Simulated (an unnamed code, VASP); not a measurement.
# Al11P7O34 (glassy 61Al2O3-39P2O5 (mol %)) in two plane-wave programs, part 2 of 2

Wanted: the spread between two codes on one cell, functional and k mesh. Of the first pair: The structure shown is the start of the unnamed-code relaxation below; VASP solves that cell, so the two are compared at the walk's first step.

VASP 6.6.1 and the unnamed code.

So far. Step 3 (VASP: single point, r2SCAN, start cell, pair 1): The run ends at a pressure of -0.97 GPa, with forces up to 4.8 eV/Å.

## Step 6: VASP: single point, r2SCAN, relaxed cell, pair 2

Level of this step: r2SCAN; plane waves and PAW (Al, P, O) (VASP).

The same cell, functional, mesh and smearing now go to VASP, with its own data sets.

INCAR

```
SYSTEM = Al11P7O34
PREC = Accurate
ENCUT = 660
EDIFF = 1E-06
NELM = 120
ISMEAR = -1
SIGMA = 0.05
LREAL = Auto
ALGO = Normal
METAGGA = R2SCAN
LASPH = .TRUE.
NBANDS = 344
LORBIT = 11
LWAVE = .FALSE.
LCHARG = .FALSE.
ISIF = 2
GGA_COMPAT = .FALSE.
EFERMI = MIDGAP
LMIXTAU = .TRUE.
NCORE = 2
```

POSCAR

```
Al11P7O34
1.0
   10.5725540000     -0.1328410000      0.1885430000
   -0.1328410000     10.7084590000     -0.0487610000
    0.1885430000     -0.0487610000     10.9119010000
Al P O
22 14 68
Direct
    0.1725000000      0.1300500000      0.2368100000
    0.8859500000      0.9882700000      0.8909000000
    0.5593900000      0.4690700000      0.0032600000
    0.9668100000      0.8009800000      0.1117300000
    0.3893400000      0.9075100000      0.8518500000
    0.4461200000      0.1781300000      0.8326300000
    0.4429400000      0.8363700000      0.4447400000
    0.6390100000      0.0063100000      0.4701900000
    0.4577800000      0.5352100000      0.4763200000
    0.9251700000      0.9909500000      0.3605600000
    0.9009100000      0.2555300000      0.2501400000
    0.0783900000      0.1234100000      0.5775900000
    0.0311200000      0.7933100000      0.6866800000
    0.6553700000      0.7917000000      0.8127400000
    0.8462500000      0.9793600000      0.6529700000
    0.7515800000      0.7431500000      0.5681200000
    0.5341400000      0.7622800000      0.0653800000
    0.3616800000      0.0651400000      0.5952000000
    0.8796300000      0.4354900000      0.7151200000
    0.9063200000      0.5087500000      0.1564900000
    0.3155700000      0.5870300000      0.0782900000
    0.7061400000      0.8869800000      0.2534300000
    0.2471600000      0.6648900000      0.8096700000
    0.1644500000      0.8311600000      0.4397300000
    0.5972800000      0.2551100000      0.2017000000
    0.0125100000      0.3797100000      0.4695200000
    0.3851200000      0.2699200000      0.4030100000
    0.7042400000      0.2136100000      0.6701700000
    0.8010500000      0.5949800000      0.9384700000
    0.2545800000      0.8819800000      0.0998600000
[... 68 atom lines left out ...]
    0.7507400000      0.3509800000      0.6574700000
    0.9061400000      0.7364000000      0.6078200000
    0.5977600000      0.2132400000      0.7691400000
    0.3682700000      0.7956500000      0.1257900000
    0.5648200000      0.1226900000      0.1475600000
    0.1493300000      0.3082600000      0.9099900000
```

KPOINTS

```
Automatic mesh
0
Gamma
1 1 1
0 0 0
```

The projector-augmented-wave data sets are Al, P and O (PBE family, release 64).

Command:

```bash
$ mpirun -np 8 vasp_gam
```

Log:

```text
[banner, memory and clock lines left out]
running    8 mpi-ranks, on    1 nodes
[...]
[... a notice as in an earlier step ...]

 LDA part: xc-table for (None), standard interpolation
 POSCAR, INCAR and KPOINTS ok, starting setup
[...]
entering main loop
       N       E                     dE             d eps       ncg     rms          rms(c)
DAV:   1     0.540229659510E+04    0.54023E+04   -0.37928E+05   696   0.194E+03
DAV:   2    -0.747866325997E+03   -0.61502E+04   -0.59393E+04   848   0.423E+02
DAV:   3    -0.123721682776E+04   -0.48935E+03   -0.48604E+03   808   0.125E+02
DAV:   4    -0.124706908297E+04   -0.98523E+01   -0.98117E+01   824   0.189E+01
[...]
DAV:  22    -0.973238009429E+03   -0.39559E-04   -0.17633E-05   736   0.130E-02    0.376E-03
DAV:  23    -0.973238011607E+03   -0.21775E-05   -0.23770E-06   512   0.472E-03    0.233E-03
DAV:  24    -0.973238012509E+03   -0.90236E-06   -0.60039E-07   512   0.214E-03
   1 F= -.97323801E+03 E0= -.97323801E+03  d E =-.399885E-19
```

From OUTCAR (step 6):

```text
  Total       -9.0675862     -8.8246692     -9.5662981     -0.1835749      0.0231516      0.0320347
  in kB      -11.7653408    -11.4501520    -12.4124276     -0.2381914      0.0300396      0.0415656
  external PRESSURE =     -11.8759735 kB  Pullay stress =       0.0000000 kB

 POSITION                                       TOTAL-FORCE (eV/Angst)
 -----------------------------------------------------------------------------------
      1.85114      1.35817      2.61023         0.041951      0.011331      0.014862
      9.40344     10.42172      9.84026         0.002119      0.077986     -0.004057
      5.85248      4.94855      0.11817        -0.012363     -0.035482      0.017929
     10.13631      8.44338      1.36242         0.069861     -0.087754      0.062478
      4.15637      9.62478      9.32446        -0.010713      0.027601     -0.033959
      4.84995      1.80763      9.16100         0.002865     -0.010612      0.026515
      4.65576      8.87571      4.89569        -0.020402      0.051327     -0.024096
      6.84378     -0.04024      5.25084        -0.015944      0.030671      0.018452
      4.85861      5.64724      5.25777        -0.003957     -0.088972      0.001688
[...]
8.00944      9.74633      8.82782         0.023630      0.021928     -0.013957
      9.55373      3.50821      4.45123         0.156956      0.035778      0.059810
      2.53895     10.64162      1.98129        -0.022475     -0.140848     -0.124226
      1.49940      7.26708      4.46213        -0.005216      0.017570     -0.150519
[...]
-----------------------------------------------------------------------------------
    total drift:                               -0.013116      0.009442     -0.032563

  FREE ENERGIE OF THE ION-ELECTRON SYSTEM (eV)
  ---------------------------------------------------
  free  energy   TOTEN  =      -973.2380125092 eV

  energy  without entropy=     -973.2380125092  energy(sigma->0) =     -973.23801251

[... 1 part as in an earlier step ...]

[... 2 further parts left out ...]
[key lines of the parts left out:]
E-fermi :   4.9126
```

The run ends at a pressure of -1.19 GPa, with forces up to 0.24 eV/Å.

## Step 7: Side by side

What differs besides the data sets and the points named for the pairs above, as far as they apply: the cutoff is 500 eV in the unnamed code and 660 eV in VASP (PREC = Accurate, projectors in real space). Total energies have different zeros and are not compared.

Compared:

```
              quantity  unnamed  VASP  difference
        pressure (GPa)    0.00  -1.19       +1.18
gap on the k mesh (eV)   4.634  4.620      +0.014
```

Forces on 7 of the 104 atoms, those with the largest forces and the largest differences (eV/Å; atoms numbered as in POSCAR):

```
atom        unnamed x, y, z            VASP x, y, z
 O38  -0.003, 0.002, -0.001     0.143, 0.099, 0.106
 O53    0.000, 0.000, 0.009    -0.184, 0.029, 0.093
 O69  -0.001, -0.002, 0.005    -0.125, 0.160, 0.091
 O75  -0.001, -0.004, 0.001  -0.032, -0.004, -0.201
 O84  -0.004, -0.005, 0.002    0.135, 0.078, -0.188
 O85    0.005, 0.005, 0.005  -0.196, -0.016, -0.047
 O97  -0.002, -0.003, 0.007   -0.162, -0.071, 0.107
```

The forces differ by 73 meV/Å r.m.s., where the r.m.s. force is 0.005 eV/Å in the unnamed code and 0.073 eV/Å in VASP: the atoms lie near their places of rest in the unnamed code, so a percentage would say little (all taken over all components). A gap on the mesh is an upper bound, since the band edges may lie between its points.

## Step 8: Outcome

- r.m.s. force difference (single point, r2SCAN, start cell, pair 1): 6.3 % of the r.m.s. force
- r.m.s. force difference (single point, r2SCAN, relaxed cell, pair 2): 73 meV/Å
- difference in pressure (single point, r2SCAN, relaxed cell, pair 2): 1.2 GPa

In words: The r.m.s. force difference is 73 meV/Å (single point, r2SCAN, relaxed cell, pair 2), beyond the 12 meV/Å picked in this series as the mark of a large difference. What causes the difference of the single point, r2SCAN, start cell, pair 1 pair stays open here. By the marks of this series, far apart in the single point, r2SCAN, relaxed cell, pair 2 pair: the r.m.s. force difference, 73 meV/Å and the difference in pressure, 1.2 GPa. What causes the difference of the single point, r2SCAN, relaxed cell, pair 2 pair stays open here. Such differences can come from data sets, numerical settings and the points named under the comparisons, not from the functional's error against experiment.

[Lines on the potential files, build, host, timing and source positions are cut from VASP's logs without a mark.]

[Logs are printed without paths, hosts, clocks, repeated set-up lines and the standing remarks that a program may print on its own settings, such as how far it seeks lower states.]

[Hosts, paths, dates, database ids (printed as entryN), source tags and the programs' standing remarks are cut or masked in the printed files.]

[VASP runs that did not converge can be left out without a line of their own.]
